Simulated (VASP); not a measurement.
# Ga2SbAs (P3m1) in VASP: notebook

Aim: see how the results for Ga2SbAs move with the level of theory and the settings. Levels: r2SCAN, PBE. Tasks: single point.

Program: VASP 6.6.1. These are calculated values, not measurements. Logs are shortened: lines on timing, memory, paths and dates and some standing lists are left out, and cuts for length are marked.

### 1 The cell of the first run

The structure is trigonal, space group P3m1 (No. 156). The conventional cell has a = 4.165 Å, b = 4.165 Å, c = 7.225 Å, α = 90.00°, β = 90.00°, γ = 120.00°. As (site symmetry 3m) has 4 Ga at 2.55 Å as nearest neighbours. Sb (site symmetry 3m) has 4 Ga at 2.63 to 2.77 Å as nearest neighbours. Ga (site symmetry 3m) has 1 As at 2.55 Å and 3 Sb at 2.63 Å as nearest neighbours. Ga (site symmetry 3m) has 3 As at 2.55 Å and 1 Sb at 2.77 Å as nearest neighbours.

The cell was built by a generator and needn't be a form met in nature.

### 2 Single point, r2SCAN (uniaxial_z strain +5.2%)

POSCAR reads:

```
Ga2SbAs
1.0
    4.1654453782      0.0000000000      0.0000000000
   -2.0827226891      3.6073815156      0.0000000000
    0.0000000000      0.0000000000      7.2249488681
As Sb Ga
1 1 2
Direct
    0.6666666667      0.3333333333     -0.0037034157
    0.3333333333      0.6666666667      0.4973080820
    0.6666666667      0.3333333333      0.6430698386
    0.3333333333      0.6666666667      0.1133254951
```

INCAR.step1 reads:

```
SYSTEM = Ga2SbAs
PREC = Accurate ; ENCUT = 520
ISMEAR = -1 ; SIGMA = 0.02
LREAL = .FALSE. ; LASPH = .TRUE.
NELM = 100 ; NBANDS = 26
GGA = PE ; ALGO = Normal
EDIFF = 1E-4 ; LWAVE = .TRUE.
LCHARG = .FALSE.
```

INCAR.step2 reads:

```
SYSTEM = Ga2SbAs
PREC = Accurate ; ENCUT = 520
EDIFF = 1E-6 ; ISMEAR = -1
SIGMA = 0.02 ; LREAL = .FALSE.
LASPH = .TRUE. ; NELM = 100
ALGO = Normal ; ISIF = 2
LWAVE = .FALSE. ; LCHARG = .FALSE.
METAGGA = R2SCAN ; LMIXTAU = .TRUE.
NBANDS = 26 ; ISTART = 1
```

KPOINTS reads:

```
Automatic mesh
0
G
  12 12 4
  0 0 0
```

Potentials or basis: VASP PAW PBE potentials, release 64 (As, Sb, Ga_d).

The run is started by

```bash
> cat potpaw_PBE.64/As/POTCAR potpaw_PBE.64/Sb/POTCAR potpaw_PBE.64/Ga_d/POTCAR > POTCAR
> cp INCAR.step1 INCAR
> mpirun -np 1 vasp_std > vasp.out
> cp INCAR.step2 INCAR
> mpirun -np 1 vasp_std > vasp.out
```

OUTCAR:

```text
SYSTEM = Ga2SbAs
   PREC = Accurate
   ENCUT = 520
   EDIFF = 1E-6
   ISMEAR = -1
   LREAL = .FALSE.
   LASPH = .TRUE.
   NELM = 100
   ISIF = 2
   METAGGA = R2SCAN
   ISTART = 1

 ion  position               nearest neighbor table
   1  0.667  0.333  0.996-   4 2.55   4 2.55   4 2.55   3 2.55
   2  0.333  0.667  0.497-   3 2.63   3 2.63   3 2.63   4 2.77
   3  0.667  0.333  0.643-   1 2.55   2 2.63   2 2.63   2 2.63
   4  0.333  0.667  0.113-   1 2.55   1 2.55   1 2.55   2 2.77

  LATTYP: Found a hexagonal cell.
 ALAT       =     4.1654453782
 C/A-ratio  =     1.7344961252

  Lattice vectors:

 A1 = (   4.1654453782,   0.0000000000,   0.0000000000)
 A2 = (  -2.0827226891,   3.6073815156,   0.0000000000)
 A3 = (   0.0000000000,   0.0000000000,   7.2249488681)

Analysis of symmetry for initial positions (statically):
=====================================================================
 Subroutine PRICEL returns:
 Original cell was already a primitive cell.

 Routine SETGRP: Setting up the symmetry group for a
 hexagonal supercell.

 Subroutine GETGRP returns: Found  6 space group operations
 (whereof  6 operations were pure point group operations)
 out of a pool of 24 trial point group operations.

The static configuration has the point symmetry C_3v.

Analysis of symmetry for dynamics (positions and initial velocities):
=====================================================================
 Subroutine PRICEL returns:
 Original cell was already a primitive cell.

 Routine SETGRP: Setting up the symmetry group for a
 hexagonal supercell.

 Subroutine GETGRP returns: Found  6 space group operations
 (whereof  6 operations were pure point group operations)
 out of a pool of 24 trial point group operations.

The dynamic configuration has the point symmetry C_3v.

 Subroutine INISYM returns: Found  6 space group operations
 (whereof  6 operations are pure point group operations),
 and found     1 'primitive' translations

----------------------------------------------------------------------------------------

                                     Primitive cell

  volume of cell :     108.5646

  direct lattice vectors                    reciprocal lattice vectors
[... 88 lines left out ...]
   LASPH  =      T    aspherical Exc in radial PAW
   ENCUT  =  520.0 eV  38.22 Ry    6.18 a.u.   7.74  7.74 13.43*2*pi/ulx,y,z
   NELM   =    100;   NELMIN=  2; NELMDL=  0     # of ELM steps
   EDIFF  = 0.1E-05   stopping-criterion for ELM
   LREAL  =      F    real-space projection
   EDIFFG = 0.1E-04   stopping-criterion for IOM
   NSW    =      0    number of steps for IOM
   IBRION =     -1    ionic relax: 0-MD 1-quasi-New 2-CG
   NFREE  =      0    steps in history (QN), initial steepest desc. (CG)
   ISIF   =      2    stress and relaxation
   ISYM   =      2    0-nonsym 1-usesym 2-fastsym
   POTIM  = 0.5000    time-step for ionic-motion
   TEBEG  =    0.0;   TEEND  =   0.0 temperature during run
   PSTRESS=    0.0 pullay stress
   NELECT =      36.0000    total number of electrons
   NUPDOWN=      -1.0000    fix difference up-down
   EMIN   =  10.00;   EMAX   =-10.00  energy-range for DOS
   EFERMI =   0.00;   METHOD = LEGACY
   ISMEAR =    -1;   SIGMA  =   0.02  broadening in eV -4-tet -1-fermi 0-gaus
   EFERMI_NEDOS =   21; number of points for ismear=-14 and -15
   IALGO  =     38    algorithm
   IMIX   =      4    mixing-type and parameters
     AMIX     =   0.40;   BMIX     =  1.00
     AMIX_MAG =   1.60;   BMIX_MAG =  1.00
  volume/ion in A,a.u.               =      27.14       183.16
  Fermi-wavevector in a.u.,A,eV,Ry     =   1.133130  2.141304 17.469644  1.283983
  Thomas-Fermi vector in A             =   2.269832
   LORBIT       =      0    0 simple, 1 ext, 2 COOP (PROOUT), +10 PAW based schemes
   METAGGA = R2SCAN    functional components
   LHFCALC =     F    Hartree Fock is set to
   AEXX    =    0.0000 exact exchange contribution
   IVDW    =     0    specifies the selected vdW correction
   LEPSILON=     F    determine dielectric tensor
   LRPA    =     F    only Hartree local field effects (RPA)
 non-spin polarized calculation
  energy-cutoff  :      520.00
  volume of cell :      108.56
 maximum number of plane-waves:      2970
 NGX is ok and might be reduce to    32
   NGX = 15   NGY = 15   NGZ = 27

 number of electron      35.9999984 magnetization

 Free energy of the ion-electron system (eV)
  ---------------------------------------------------
  ext. energy  EPLUGINS =         0.00000000
  ---------------------------------------------------
  free energy    TOTEN  =       -64.34310364 eV

  energy without entropy =      -64.34300219  energy(sigma->0) =      -64.34305292

 E-fermi :   4.1444     XC(G=0):  -9.6912

 val. band max:        4.1440869268   @ k =   0.0000   0.0000   0.0000
 cond. band min:       4.3527077358   @ k =   0.0833  -0.0000   0.0000
 fundamental gap:      0.2086208091
 Fermi energy:         4.1444298694

 k-point     1 :       0.0000    0.0000    0.0000
  band No.  band energies     occupation
      1     -11.8106      2.00000
      2     -11.7841      2.00000
      3     -11.7840      2.00000
      4     -11.7349      2.00000
      5     -11.7348      2.00000
      6     -11.4803      2.00000
[... 685 lines left out ...]
     25       9.6105      0.00000
     26      10.5629      0.00000

 [... further k-points ...]

------------------------ aborting loop because EDIFF is reached ----------------------------------------

  FORCE on cell =-STRESS in cart. coord.  units (eV):
  Direction    XX          YY          ZZ          XY          YZ          ZX
  --------------------------------------------------------------------------------------
  -------------------------------------------------------------------------------------
  Total       -0.6841487     -0.6841487     -4.0971549      0.0000000      0.0000000      0.0000000
  in kB      -10.0965455    -10.0965455    -60.4650850      0.0000000      0.0000000      0.0000000
  external PRESSURE =     -26.8860587 kB  Pullay stress =       0.0000000 kB

 VOLUME and BASIS-vectors are now :
 -----------------------------------------------------------------------------
  energy-cutoff  :      520.00
  volume of cell :      108.56
      direct lattice vectors                 reciprocal lattice vectors
     4.165445378  0.000000000  0.000000000     0.240070367  0.138604691  0.000000000
    -2.082722689  3.607381516  0.000000000     0.000000000  0.277209382  0.000000000
     0.000000000  0.000000000  7.224948868     0.000000000  0.000000000  0.138409284

 POSITION                                       TOTAL-FORCE (eV/Angst)
 -----------------------------------------------------------------------------------
      2.08272      1.20246      7.19819        -0.000000      0.000000     -0.012104
     -0.00000      2.40492      3.59303        -0.000000      0.000000      0.000141
      2.08272      1.20246      4.64615         0.000000     -0.000000      0.009890
     -0.00000      2.40492      0.81877        -0.000000     -0.000000      0.002073
 -----------------------------------------------------------------------------------
    total drift:                                0.000003     -0.000002      0.010914

  FREE ENERGIE OF THE ION-ELECTRON SYSTEM (eV)
  ---------------------------------------------------
  free  energy   TOTEN  =       -64.3431036416 eV

  energy  without entropy=      -64.3430021943  energy(sigma->0) =      -64.34305292
```

Wall time 5 min (1 thread of Intel Xeon Platinum 8488C (Sapphire Rapids), shared host); peak memory 0.38 GiB.

Results:

| Item | Value |
| --- | --- |
| Free energy | -64.3431 eV |
| Pressure | -2.7 GPa |
| Largest force | 0.012 eV/Å |
| Band gap on the k mesh | none (metal or under the smearing width) |

Forces in eV/Å, atoms in the order of the input:
```
As   0.000  0.000 -0.012
Sb   0.000  0.000  0.000
Ga   0.000  0.000  0.010
Ga   0.000  0.000  0.002
```

Caveat: the PAW data sets were made with another functional, which shifts forces and pressure a little. Spin-orbit coupling is left out, which matters for the levels of Sb.

(Continued in part 2 of 2.)
